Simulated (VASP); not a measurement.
# BaThO3 (Pm-3m) in VASP: a series of runs

BaThO3 is run at these levels: PBEsol; tasks: single point.

Program: VASP 6.6.1. These are calculated values, not measurements. Logs are shortened: lines on timing, memory, paths and dates and some standing lists are left out, and cuts for length are marked.

## 1. The cell of the first run

It takes space group Pm-3m (No. 221, cubic). The conventional cell has a = 4.543 Å, b = 4.543 Å, c = 4.543 Å, α = 90.00°, β = 90.00°, γ = 90.00°. Within 4.2 Å of Ba (site symmetry m-3m) lie 12 O at 3.21 Å and 8 Th at 3.93 Å. Th (site symmetry m-3m) has 6 O at 2.27 Å within 3.0 Å. O (site symmetry 4/mmm) has 2 Th at 2.27 Å within 3.0 Å.

## 2. Single point, PBEsol (18.75 Å³/atom)

INCAR

```
SYSTEM = BaThO3
ALGO = Normal
EDIFF = 1E-6
ENCUT = 600
GGA = PS
GGA_COMPAT = .False.
ISIF = 2
ISMEAR = 0
LASPH = .True.
LCHARG = .False.
LMAXMIX = 6
LREAL = .False.
LWAVE = .False.
NBANDS = 28
NELM = 200
PREC = Accurate
SIGMA = 0.05
```

KPOINTS

```
k-points
0
Gamma
  6 6 6
  0 0 0
```

POSCAR

```
BaThO3
1.0
    4.5430784934      0.0000000000      0.0000000000
    0.0000000000      4.5430784934      0.0000000000
    0.0000000000      0.0000000000      4.5430784934
Ba Th O
1 1 3
Direct
    0.0000000000      0.0000000000      0.0000000000
    0.5000000000      0.5000000000      0.5000000000
    0.0000000000      0.5000000000      0.5000000000
    0.5000000000      0.5000000000      0.0000000000
    0.5000000000      0.0000000000      0.5000000000
```

Potentials or basis: VASP PAW PBE potentials, release 64 (Ba_sv, Th, O).

Command:

```console
$ cat potpaw_PBE.64/Ba_sv/POTCAR potpaw_PBE.64/Th/POTCAR potpaw_PBE.64/O/POTCAR > POTCAR
$ mpirun -np 1 vasp_std > vasp.out
```

OUTCAR:

```text
SYSTEM = BaThO3
   EDIFF = 1E-6
   ENCUT = 600
   GGA = PS
   ISIF = 2
   ISMEAR = 0
   LASPH = .True.
   LREAL = .False.
   NELM = 200
   PREC = Accurate

 ion  position               nearest neighbor table
   1  0.000  0.000  0.000-   3 3.21   4 3.21   5 3.21   3 3.21   5 3.21   3 3.21   4 3.21   3 3.21
                             4 3.21   5 3.21   5 3.21   4 3.21   2 3.93   2 3.93   2 3.93   2 3.93
   2  0.500  0.500  0.500-   3 2.27   4 2.27   5 2.27   4 2.27   5 2.27   3 2.27   1 3.93   1 3.93
                             1 3.93   1 3.93   1 3.93   1 3.93   1 3.93   1 3.93
   3  0.000  0.500  0.500-   2 2.27   2 2.27   1 3.21   1 3.21   1 3.21   1 3.21
   4  0.500  0.500  0.000-   2 2.27   2 2.27   1 3.21   1 3.21   1 3.21   1 3.21
   5  0.500  0.000  0.500-   2 2.27   2 2.27   1 3.21   1 3.21   1 3.21   1 3.21

  LATTYP: Found a simple cubic cell.
 ALAT       =     4.5430784934

  Lattice vectors:

 A1 = (   4.5430784934,   0.0000000000,   0.0000000000)
 A2 = (   0.0000000000,   4.5430784934,   0.0000000000)
 A3 = (   0.0000000000,   0.0000000000,   4.5430784934)

Analysis of symmetry for initial positions (statically):
=====================================================================
 Subroutine PRICEL returns:
 Original cell was already a primitive cell.

 Routine SETGRP: Setting up the symmetry group for a
 simple cubic supercell.

 Subroutine GETGRP returns: Found 48 space group operations
 (whereof 48 operations were pure point group operations)
 out of a pool of 48 trial point group operations.

The static configuration has the point symmetry O_h .

Analysis of symmetry for dynamics (positions and initial velocities):
=====================================================================
 Subroutine PRICEL returns:
 Original cell was already a primitive cell.

 Routine SETGRP: Setting up the symmetry group for a
 simple cubic supercell.

 Subroutine GETGRP returns: Found 48 space group operations
 (whereof 48 operations were pure point group operations)
 out of a pool of 48 trial point group operations.

The dynamic configuration has the point symmetry O_h .

 Subroutine INISYM returns: Found 48 space group operations
 (whereof 48 operations are pure point group operations),
 and found     1 'primitive' translations

----------------------------------------------------------------------------------------

                                     Primitive cell

  volume of cell :      93.7672

  direct lattice vectors                    reciprocal lattice vectors
     4.543078493  0.000000000  0.000000000     0.220115061  0.000000000  0.000000000
     0.000000000  4.543078493  0.000000000     0.000000000  0.220115061  0.000000000
     0.000000000  0.000000000  4.543078493     0.000000000  0.000000000  0.220115061

  length of vectors
     4.543078493  4.543078493  4.543078493     0.220115061  0.220115061  0.220115061

  position of ions in fractional coordinates (direct lattice)
     0.000000000  0.000000000  0.000000000
     0.500000000  0.500000000  0.500000000
     0.000000000  0.500000000  0.500000000
     0.500000000  0.500000000  0.000000000
     0.500000000  0.000000000  0.500000000

  ion indices of the primitive-cell ions
   primitive index   ion index
                 1           1
                 2           2
                 3           3
                 4           4
                 5           5

----------------------------------------------------------------------------------------

 KPOINTS: k-points

Automatic generation of k-mesh.
 Grid dimensions read from file:
 generate k-points for:    6    6    6

 Generating k-lattice:

  Cartesian coordinates                     Fractional coordinates (reciprocal lattice)
     0.036685844  0.000000000  0.000000000     0.166666667  0.000000000  0.000000000
     0.000000000  0.036685844  0.000000000     0.000000000  0.166666667  0.000000000
     0.000000000  0.000000000  0.036685844     0.000000000  0.000000000  0.166666667

  Length of vectors
     0.036685844  0.036685844  0.036685844

  Shift w.r.t. Gamma in fractional coordinates (k-lattice)
     0.000000000  0.000000000  0.000000000

 Subroutine IBZKPT returns following result:
 ===========================================

 Found     20 irreducible k-points:

 Following reciprocal coordinates:
            Coordinates               Weight
  0.000000  0.000000  0.000000      1.000000
  0.166667  0.000000  0.000000      6.000000
  0.333333  0.000000  0.000000      6.000000
  0.500000  0.000000  0.000000      3.000000
  0.166667  0.166667  0.000000     12.000000
  0.333333  0.166667  0.000000     24.000000
[... 12 lines left out ...]
  0.500000  0.500000  0.333333      6.000000
  0.500000  0.500000  0.500000      1.000000
   k-points           NKPTS =     20   k-points in BZ     NKDIM =     20   number of bands    NBANDS=     28
   number of dos      NEDOS =    301   number of ions     NIONS =      5
   total plane-waves  NPLWV =  46656
   dimension x,y,z NGX =    36 NGY =   36 NGZ =   36
   dimension x,y,z NGXF=    72 NGYF=   72 NGZF=   72
   ions per type =               1   1   3
   NGX,Y,Z   is equivalent  to a cutoff of  13.17, 13.17, 13.17 a.u.
   NGXF,Y,Z  is equivalent  to a cutoff of  26.35, 26.35, 26.35 a.u.
 SYSTEM =  BaThO3
   PREC   = accura    normal or accurate (medium, high low for compatibility)
   ISTART =      0    job   : 0-new  1-cont  2-samecut
   ICHARG =      2    charge: 1-file 2-atom 10-const
   ISPIN  =      1    spin polarized calculation?
   LNONCOLLINEAR =      F non collinear calculations
   LSORBIT =      F    spin-orbit coupling
   LASPH  =      T    aspherical Exc in radial PAW
   ENCUT  =  600.0 eV  44.10 Ry    6.64 a.u.   9.07  9.07  9.07*2*pi/ulx,y,z
   NELM   =    200;   NELMIN=  2; NELMDL= -5     # of ELM steps
   EDIFF  = 0.1E-05   stopping-criterion for ELM
   LREAL  =      F    real-space projection
   EDIFFG = 0.1E-04   stopping-criterion for IOM
   NSW    =      0    number of steps for IOM
   IBRION =     -1    ionic relax: 0-MD 1-quasi-New 2-CG
   NFREE  =      0    steps in history (QN), initial steepest desc. (CG)
   ISIF   =      2    stress and relaxation
   ISYM   =      2    0-nonsym 1-usesym 2-fastsym
   POTIM  = 0.5000    time-step for ionic-motion
   TEBEG  =    0.0;   TEEND  =   0.0 temperature during run
   PSTRESS=    0.0 pullay stress
   NELECT =      40.0000    total number of electrons
   NUPDOWN=      -1.0000    fix difference up-down
   EMIN   =  10.00;   EMAX   =-10.00  energy-range for DOS
   EFERMI =   0.00;   METHOD = LEGACY
   ISMEAR =     0;   SIGMA  =   0.05  broadening in eV -4-tet -1-fermi 0-gaus
   EFERMI_NEDOS =   21; number of points for ismear=-14 and -15
   IALGO  =     38    algorithm
   IMIX   =      4    mixing-type and parameters
     AMIX     =   0.40;   BMIX     =  1.00
     AMIX_MAG =   1.60;   BMIX_MAG =  1.00
  volume/ion in A,a.u.               =      18.75       126.55
  Fermi-wavevector in a.u.,A,eV,Ry     =   1.232380  2.328860 20.663985  1.518760
  Thomas-Fermi vector in A             =   2.367152
   LORBIT       =      0    0 simple, 1 ext, 2 COOP (PROOUT), +10 PAW based schemes
   GGA     = PS    functional components
   LHFCALC =     F    Hartree Fock is set to
   AEXX    =    0.0000 exact exchange contribution
   IVDW    =     0    specifies the selected vdW correction
   LEPSILON=     F    determine dielectric tensor
   LRPA    =     F    only Hartree local field effects (RPA)
 non-spin polarized calculation
 Gauss-broadening in eV      SIGMA  =   0.05
  energy-cutoff  :      600.00
  volume of cell :       93.77
 maximum number of plane-waves:      3178
   NGX = 19   NGY = 19   NGZ = 19

 number of electron      40.0000013 magnetization

 Free energy of the ion-electron system (eV)
  ---------------------------------------------------
  ext. energy  EPLUGINS =         0.00000000
  ---------------------------------------------------
  free energy    TOTEN  =       -42.31620879 eV

  energy without entropy =      -42.31620879  energy(sigma->0) =      -42.31620879

 E-fermi :   3.4196     XC(G=0): -10.1687

 val. band max:        3.1441766953   @ k =   0.0000   0.0000   0.0000
 cond. band min:       6.1746629409   @ k =   0.0000   0.0000   0.0000
 fundamental gap:      3.0304862457
 Fermi energy:         3.4195618743

 k-point     1 :       0.0000    0.0000    0.0000
  band No.  band energies     occupation
      1     -33.0365      2.00000
      2     -23.9748      2.00000
      3     -13.2866      2.00000
      4     -13.2866      2.00000
      5     -13.1067      2.00000
      6     -11.8940      2.00000
[... 20 lines left out ...]
     27       8.9085      0.00000
     28       9.9140      0.00000

 k-point     2 :       0.1667    0.0000    0.0000
  band No.  band energies     occupation
      1     -33.0330      2.00000
      2     -23.9722      2.00000
      3     -14.0150      2.00000
      4     -13.2836      2.00000
      5     -13.1912      2.00000
      6     -11.8779      2.00000
[... 20 lines left out ...]
     27       8.7941      0.00000
     28       9.8102      0.00000

 k-point     3 :       0.3333    0.0000    0.0000
  band No.  band energies     occupation
      1     -33.0260      2.00000
      2     -23.9669      2.00000
      3     -14.7796      2.00000
      4     -13.2777      2.00000
      5     -13.2539      2.00000
      6     -11.8453      2.00000
[... 20 lines left out ...]
     27       8.4286      0.00000
     28       9.6812      0.00000

 k-point     4 :       0.5000    0.0000    0.0000
  band No.  band energies     occupation
      1     -33.0225      2.00000
      2     -23.9643      2.00000
      3     -15.0508      2.00000
      4     -13.2838      2.00000
      5     -13.2748      2.00000
      6     -11.8286      2.00000
[... 454 lines left out ...]
     27       9.0522      0.00000
     28       9.1333      0.00000

 k-point    19 :       0.5000    0.5000    0.3333
  band No.  band energies     occupation
      1     -32.9985      2.00000
      2     -23.9412      2.00000
      3     -15.0493      2.00000
      4     -15.0493      2.00000
      5     -14.7639      2.00000
      6      -9.2292      2.00000
[... 20 lines left out ...]
     27       8.9244      0.00000
     28       9.2031      0.00000

 k-point    20 :       0.5000    0.5000    0.5000
  band No.  band energies     occupation
      1     -32.9950      2.00000
      2     -23.9383      2.00000
      3     -15.0375      2.00000
      4     -15.0375      2.00000
      5     -15.0375      2.00000
      6      -9.2651      2.00000
[... 20 lines left out ...]
     27       8.8761      0.00000
     28       9.7737      0.00000

------------------------ aborting loop because EDIFF is reached ----------------------------------------

  FORCE on cell =-STRESS in cart. coord.  units (eV):
  Direction    XX          YY          ZZ          XY          YZ          ZX
  --------------------------------------------------------------------------------------
  -------------------------------------------------------------------------------------
  Total        0.3092255      0.3092255      0.3092255      0.0000000      0.0000000     -0.0000000
  in kB        5.2836641      5.2836641      5.2836641      0.0000000      0.0000000     -0.0000000
  external PRESSURE =       5.2836641 kB  Pullay stress =       0.0000000 kB

 VOLUME and BASIS-vectors are now :
 -----------------------------------------------------------------------------
  energy-cutoff  :      600.00
  volume of cell :       93.77
      direct lattice vectors                 reciprocal lattice vectors
     4.543078493  0.000000000  0.000000000     0.220115061  0.000000000  0.000000000
     0.000000000  4.543078493  0.000000000     0.000000000  0.220115061  0.000000000
     0.000000000  0.000000000  4.543078493     0.000000000  0.000000000  0.220115061

 POSITION                                       TOTAL-FORCE (eV/Angst)
 -----------------------------------------------------------------------------------
      0.00000      0.00000      0.00000         0.000000      0.000000      0.000000
      2.27154      2.27154      2.27154         0.000000      0.000000      0.000000
      0.00000      2.27154      2.27154         0.000000      0.000000      0.000000
      2.27154      2.27154      0.00000         0.000000      0.000000      0.000000
      2.27154      0.00000      2.27154         0.000000      0.000000      0.000000
 -----------------------------------------------------------------------------------
    total drift:                                0.000000      0.000000      0.000000

  FREE ENERGIE OF THE ION-ELECTRON SYSTEM (eV)
  ---------------------------------------------------
  free  energy   TOTEN  =       -42.3162087875 eV

  energy  without entropy=      -42.3162087875  energy(sigma->0) =      -42.31620879
```

It took 57 s on 1 thread of Intel Xeon 8259CL, shared host; peak memory 0.26 GiB.

Results:

| Property | Result |
| --- | --- |
| Free energy | -42.3162 eV |
| Pressure | 0.5 GPa |
| Band gap on the k mesh | 3.03 eV |

Levels at points of the mesh, in eV from the valence-band top:
```tsv
k point	band 16	band 17	band 18	band 19	band 20	band 21	band 22	band 23	band 24	band 25
(0.00, 0.00, 0.00)	-1.83	-1.83	0.00	0.00	0.00	3.03	3.08	3.08	3.52	3.52
(0.50, 0.00, 0.00)	-2.21	-2.16	-2.16	-0.18	-0.18	4.37	4.38	4.47	4.91	5.57
(0.50, 0.50, 0.00)	-2.64	-1.80	-1.80	-0.93	-0.29	4.36	5.12	5.44	5.44	5.62
(0.50, 0.50, 0.50)	-3.14	-2.77	-0.88	-0.88	-0.88	3.88	3.88	3.88	4.89	5.73
```

Caveat: the PAW data sets were made with another functional, which shifts forces and pressure a little; spin-orbit coupling is left out, which moves the levels of the heavy elements. A k mesh can miss the band edges.

## 3. Single point, PBEsol (18.96 Å³/atom)

This run uses another cell than the first one, of 18.96 Å³/atom.

INCAR

```
  PREC = Accurate
  ENCUT = 600
  EDIFF = 1E-6
  ISMEAR = 0
  SIGMA = 0.05
  LREAL = F
  LASPH = T
  NELM = 200
  ALGO = Normal
  ISIF = 2
  LWAVE = F
  LCHARG = F
  GGA = PS
  NBANDS = 28
  GGA_COMPAT = F
  LMAXMIX = 6
```

KPOINTS

```
Automatic mesh
0
Gamma
  6 6 6
```

POSCAR, as its differences from that of step 2:

```diff
@@ -2,5 +2,5 @@
 1.0
-    4.5430784934      0.0000000000      0.0000000000
-    0.0000000000      4.5430784934      0.0000000000
-    0.0000000000      0.0000000000      4.5430784934
+    4.5593127935      0.0000000000      0.0000000000
+    0.0000000000      4.5593127935      0.0000000000
+    0.0000000000      0.0000000000      4.5593127935
 Ba Th O
```

Potentials or basis: VASP PAW PBE potentials, release 64 (Ba_sv, Th, O).

Command:

```console
$ cat potpaw_PBE.64/Ba_sv/POTCAR potpaw_PBE.64/Th/POTCAR potpaw_PBE.64/O/POTCAR > POTCAR
$ mpirun -np 1 vasp_std > vasp.out
```

Wall time 60 s (1 thread of Intel Xeon 8259CL, shared host); peak memory 0.26 GiB.

It converged, with:

- Free energy: -42.3168 eV
- Pressure: -0.8 GPa
- Band gap on the k mesh: 3.03 eV

Levels at points of the mesh, in eV from the valence-band top:
| k point | band 17 | band 18 | band 19 | band 20 | band 21 | band 22 | band 23 | band 24 |
| --- | --- | --- | --- | --- | --- | --- | --- | --- |
| (0.00, 0.00, 0.00) | -1.76 | 0.00 | 0.00 | 0.00 | 3.03 | 3.13 | 3.13 | 3.56 |
| (0.50, 0.00, 0.00) | -2.08 | -2.08 | -0.17 | -0.17 | 4.40 | 4.40 | 4.49 | 4.92 |
| (0.50, 0.50, 0.00) | -1.73 | -1.73 | -0.87 | -0.27 | 4.38 | 5.14 | 5.45 | 5.45 |
| (0.50, 0.50, 0.50) | -2.73 | -0.81 | -0.81 | -0.81 | 3.91 | 3.91 | 3.91 | 4.89 |

Caveat: the PAW data sets were made with another functional, which shifts forces and pressure a little; spin-orbit coupling is left out, which moves the levels of the heavy elements.
